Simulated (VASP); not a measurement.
Input for VASP

File POSCAR:
```
Tc
1
    1.3700000000    -2.3729100000     0.0000000000
    1.3700000000     2.3729100000     0.0000000000
    0.0000000000     0.0000000000     4.3900000000
Tc
3
Direct
  0.3333330000   0.6666670000   0.2500000000
  0.6666670000   0.3333330000   0.7500000000
  0.7166670000   0.3833330000   0.8000000000
```

KPOINTS:
```
Automatic mesh
0
Gamma
12 12 6
0 0 0
```

### INCAR
```
SYSTEM = Tc
PREC = Accurate
ENCUT = 400
EDIFF = 1E-6
NELM = 40
ALGO = Normal
LREAL = .FALSE.
LASPH = .TRUE.
ISMEAR = 1
SIGMA = 0.1
GGA = PE
LMAXMIX = 4
LWAVE = .FALSE.
LCHARG = .FALSE.
ISIF = 2
```

POTCAR, in this order: Tc_pv (PBE.64 set). Program: vasp_std.

Question: What happens when VASP runs on this input?

Answer: There is a fault: one atom is typed twice, on or next to the same site. The run ends without an error.

**standard output**
```
 POSCAR found type information on POSCAR Tc
 POSCAR found :  1 types and       3 ions
 Reading from existing POTCAR
 Reading from existing POTCAR
 LDA part: xc-table for (Slater+PW92), standard interpolation

 -----------------------------------------------------------------------------
|                                                                             |
|           W    W    AA    RRRRR   N    N  II  N    N   GGGG   !!!           |
|           W    W   A  A   R    R  NN   N  II  NN   N  G    G  !!!           |
|           W    W  A    A  R    R  N N  N  II  N N  N  G       !!!           |
|           W WW W  AAAAAA  RRRRR   N  N N  II  N  N N  G  GGG   !            |
|           WW  WW  A    A  R   R   N   NN  II  N   NN  G    G                |
|           W    W  A    A  R    R  N    N  II  N    N   GGGG   !!!           |
|                                                                             |
|     The distance between some ions is very small. Please check the          |
|     nearest-neighbor list in the OUTCAR file.                               |
|     I HOPE YOU KNOW WHAT YOU ARE DOING!                                     |
|                                                                             |
 -----------------------------------------------------------------------------

 POSCAR, INCAR and KPOINTS ok, starting setup
 WAVECAR not read
 entering main loop
       N       E                     dE             d eps       ncg     rms          rms(c)
DAV:   1     0.656446144268E+04    0.65645E+04   -0.28462E+04 23032   0.213E+03
DAV:   2     0.603326578078E+04   -0.53120E+03   -0.52454E+03 22723   0.687E+02
DAV:   3     0.599489530927E+04   -0.38370E+02   -0.37566E+02 27133   0.153E+02
DAV:   4     0.599309261354E+04   -0.18027E+01   -0.17706E+01 22184   0.343E+01
DAV:   5     0.599298208629E+04   -0.11053E+00   -0.11004E+00 28814   0.704E+00    0.312E+02
DAV:   6     0.600711166949E+04    0.14130E+02   -0.34388E+02 30503   0.128E+02    0.340E+01
DAV:   7     0.601273122569E+04    0.56196E+01   -0.42967E+02 28322   0.947E+01    0.156E+02
DAV:   8     0.602798253311E+04    0.15251E+02   -0.88768E+01 24221   0.512E+01    0.250E+01
DAV:   9     0.602840855935E+04    0.42603E+00   -0.39027E+00 27522   0.148E+01    0.103E+01
DAV:  10     0.602853489995E+04    0.12634E+00   -0.92149E-01 27450   0.779E+00    0.322E+00
DAV:  11     0.602853440180E+04   -0.49815E-03   -0.90180E-02 24162   0.255E+00    0.229E+00
DAV:  12     0.602853540741E+04    0.10056E-02   -0.10923E-02 29153   0.801E-01    0.354E-01
DAV:  13     0.602853554953E+04    0.14212E-03   -0.26280E-03 25347   0.380E-01    0.118E-01
DAV:  14     0.602853557096E+04    0.21430E-04   -0.33204E-04 27197   0.146E-01    0.133E-01
DAV:  15     0.602853557631E+04    0.53413E-05   -0.89187E-05 27315   0.516E-02    0.215E-02
DAV:  16     0.602853557852E+04    0.22168E-05   -0.77586E-06 20474   0.165E-02    0.115E-02
DAV:  17     0.602853557863E+04    0.10370E-06   -0.17442E-06 14080   0.123E-02
   1 F= 0.60285356E+04 E0= 0.60285357E+04  d E =-.219274E-03
```

File OUTCAR:
```
------------------------ aborting loop because EDIFF is reached ----------------------------------------
  FORCE on cell =-STRESS in cart. coord.  units (eV):
  Direction    XX          YY          ZZ          XY          YZ          ZX
  --------------------------------------------------------------------------------------
  Total     2642.3083254     50.6129817   6680.1788839     -0.7364662      0.1247256   4156.2503741
  in kB   148319.3200773   2841.0322005 374975.0097421    -41.3396770      7.0011580 233300.6423304
  external PRESSURE =  175378.4540066 kB  Pullay stress =       0.0000000 kB
  volume of cell :       28.54
      direct lattice vectors                 reciprocal lattice vectors
     1.370000000 -2.372910000  0.000000000     0.364963504 -0.210711742  0.000000000
     1.370000000  2.372910000  0.000000000     0.364963504  0.210711742  0.000000000
     0.000000000  0.000000000  4.390000000     0.000000000  0.000000000  0.227790433
 POSITION                                       TOTAL-FORCE (eV/Angst)
 -----------------------------------------------------------------------------------
      1.37000      0.79097      1.09750         0.221068      0.423424      3.616919
      1.37000     -0.79097      3.29250    -18936.641979      0.283219 -30336.006222
      1.50700     -0.79097      3.51200     18936.420911     -0.706644  30332.389303
 -----------------------------------------------------------------------------------
    total drift:                                0.000294     -0.000023      0.000051
  FREE ENERGIE OF THE ION-ELECTRON SYSTEM (eV)
  ---------------------------------------------------
  free  energy   TOTEN  =      6028.5355786262 eV

  energy  without entropy=     6028.5357979004  energy(sigma->0) =     6028.53565172
```
(Selected blocks of OUTCAR.)

To mend it, correct POSCAR.
POSCAR:
```
Tc
1
    1.3700000000    -2.3729100000     0.0000000000
    1.3700000000     2.3729100000     0.0000000000
    0.0000000000     0.0000000000     4.3900000000
Tc
2
Direct
  0.3333330000   0.6666670000   0.2500000000
  0.6666670000   0.3333330000   0.7500000000
```
The mended run (PBE GGA, plane waves, VASP's PBE PAW potentials (set 64)) converges, and its OSZICAR ends with
```
   1 F= -.20695394E+02 E0= -.20695230E+02  d E =-.493229E-03
```

The compound is Tc in the hcp structure. The cell was not relaxed at this level, atoms are displaced from their ideal sites.
